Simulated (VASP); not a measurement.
Calculation: PBEsol GGA + U (Dudarev), VASP's PBE PAW potentials (set 64) (plane waves; VASP).

VASP ran on this input.

POSCAR:
```
ZnCl2
1
   -2.8630230000     2.8630230000     5.0571720000
    2.8630230000    -2.8630230000     5.0571720000
    2.8630230000     2.8630230000    -5.0571720000
Zn Cl
2 4
Direct
  0.7500000000   0.2500000000   0.5000000000
  0.0000000000   0.0000000000   0.0000000000
  0.1076300000   0.1250000000   0.4826300000
  0.8750000000   0.3576300000   0.9826300000
  0.6423700000   0.6250000000   0.5173700000
  0.3750000000   0.8923700000   0.0173700000
```

File KPOINTS:
```
Automatic mesh
0
Gamma
5 5 5
0 0 0
```

### INCAR
```
ALGO = Normal
EDIFF = 1E-6
ENCUT = 300
GGA = PS
ISIF = 2
ISMEAR = 0
LASPH = T
LCHARG = F
LDAU = T
LDAUJ = 0 0
LDAUL = 2 -1
LDAUTYPE = 2
LDAUU = 2.0 0
LMAXMIX = 4
LREAL = F
LWAVE = F
NELM = 100
PREC = Accurate
SIGMA = 0.01
SYSTEM = ZnCl2
```

POTCAR, in this order: Zn Cl (PBE.64 set). Program: vasp_std.

Question: What will the output report for the number of irreducible k-points (NKPTS), largest plane-wave count, number of space-group operations, FFT grid (NGX, NGY, NGZ)?

Answer: 
```json
{
 "number of irreducible k-points (NKPTS)": "18",
 "largest_plane_wave_count": "1978",
 "number_of_space_group_operations": "8",
 "FFT grid (NGX, NGY, NGZ)": "40 × 40 × 40"
}
```

The structure comes from a computed database's ZnCl2 entry (I-42d); how it stands against other phases isn't given here. The cell was not relaxed at this level. The run is one of a series of settings (LDAU = .TRUE., LDAUJ = 0 0, LDAUL = 2 -1, LDAUTYPE = 2, LDAUU = 2.0 0 against the base run), some of them coarse on purpose.
